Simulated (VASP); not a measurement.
Level of theory: LDA (Ceperley-Alder, Perdew-Zunger), VASP's LDA PAW potentials (set 64) (plane waves; VASP 6.6.1). Each cell was relaxed at this level, without spin-orbit coupling.

Problem. Which of these comes out without a gap?
A. ZnGeP2, I-42d (122)
B. Li2S, Fm-3m (225)
C. AlP, F-43m (216)
D. ZrN, Fm-3m (225)

Solution. D, ZrN, Fm-3m (225). The others have gaps of 1.42 eV (AlP, F-43m (216)), 3.12 eV (Li2S, Fm-3m (225)), 1.01 eV (ZnGeP2, I-42d (122)).
